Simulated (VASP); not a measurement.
# MoNH₃SO₂: constrained RPA: how the levels kept from screening move one pair's Coulomb integrals

MoNH₃SO₂, molecule in box, 8 atoms in the cell. PBE, constrained RPA for the effective Coulomb interaction; PAW potentials N_GW, Mo_sv_GW, O_GW, S_GW, H_GW (PBE set).

Room added around the molecule (Å): 8; Target states: HOMO and LUMO; Empty bands asked for: 442; Cutoff of the response function (eV): 80.

## Input

INCAR.step1:
```
  ALGO = Normal
  EDIFF = 1E-7
  ENCUT = 420
  GGA = PE
  ISMEAR = -1
  LASPH = T
  LCHARG = F
  LWAVE = T
  NELM = 150
  PREC = Accurate
  SIGMA = 0.02
```

INCAR.step2, as INCAR.step1 but for:
```
- NELM = 150
+ LOPTICS = T
+ NBANDS = 462
+ NELM = 40
+ NELMIN = 12
```

INCAR.step3:
```
  ALGO = CRPA
  ENCUT = 420
  ENCUTGW = 80
  GGA = PE
  ISMEAR = -1
  LASPH = T
  LCHARG = F
  LOCALIZED_BASIS = BLOCH
  LWAVE = F
  NBANDS = 464
  NTARGET_STATES = 20 21
  PREC = Accurate
  PRECFOCK = Fast
  SIGMA = 0.02
```

INCAR.step4, as INCAR.step3 but for:
```
+ NCRPA_BANDS = 20 21
```

INCAR.step5 to INCAR.step6 change the same tag again: NCRPA_BANDS = 19 20 21 22, 18 19 20 21 22 23.

KPOINTS:
```
k-points
0
Gamma
  1 1 1
```

POSCAR:
```
MoH3SNO2
1.0
   10.8100000000      0.0000000000      0.0000000000
    0.0000000000     11.0800000000      0.0000000000
    0.0000000000      0.0000000000     12.2800000000
N Mo O S H
1 1 2 1 3
Direct
    0.3971276600      0.5513628200      0.6015798000
    0.5058140600      0.4646570400      0.5065065100
    0.5788297800      0.3608213000      0.5813029400
    0.4152590100      0.3857310500      0.3976302900
    0.6298473700      0.5899278000      0.4358794800
    0.3701526300      0.5180234600      0.6743159600
    0.3745097100      0.6391787000      0.5930130400
    0.4073866800      0.4189259900      0.3256840400
```

Commands (each step's output is kept before the next begins):
```
cat potpaw_PBE.64/N_GW/POTCAR potpaw_PBE.64/Mo_sv_GW/POTCAR potpaw_PBE.64/O_GW/POTCAR potpaw_PBE.64/S_GW/POTCAR potpaw_PBE.64/H_GW/POTCAR > POTCAR
cp INCAR.step1 INCAR
mpirun -np 4 vasp_std > vasp.out
cp INCAR.step2 INCAR
mpirun -np 4 vasp_std > vasp.out
cp INCAR.step3 INCAR
mpirun -np 4 vasp_std > vasp.out
rm WFULL*.tmp
cp INCAR.step4 INCAR
mpirun -np 4 vasp_std > vasp.out
rm WFULL*.tmp
cp INCAR.step5 INCAR
mpirun -np 4 vasp_std > vasp.out
rm WFULL*.tmp
cp INCAR.step6 INCAR
mpirun -np 4 vasp_std > vasp.out
```

## Result

- Smallest screened Coulomb mean in the table (eV): 6.44
- Largest (eV): 6.55

The same integrals with different levels kept from screening:

| Transitions left out of the screening | Number of target states | Screened Coulomb mean (eV) | Screened exchange between states (eV) | Bare exchange between states (eV) |
|---|---|---|---|---|
| nothing | 2 | 6.44 | 0.12 | 0.18 |
| HOMO and LUMO (bands 20 to 21) | 2 | 6.45 | 0.13 | 0.18 |
| HOMO-1 to LUMO+1 (bands 19 to 22) | 2 | 6.50 | 0.14 | 0.18 |
| HOMO-2 to LUMO+2 (bands 18 to 23) | 2 | 6.55 | 0.14 | 0.18 |

Target levels:

| Band | Energy (eV) | Occupation |
|---|---|---|
| 20 | -5.92 | 1.00 |
| 21 | -2.99 | 0.00 |

VASP 6.6.1 took 233 s on 4 cores (Intel Xeon 6975P-C (Granite Rapids)), a shared host.
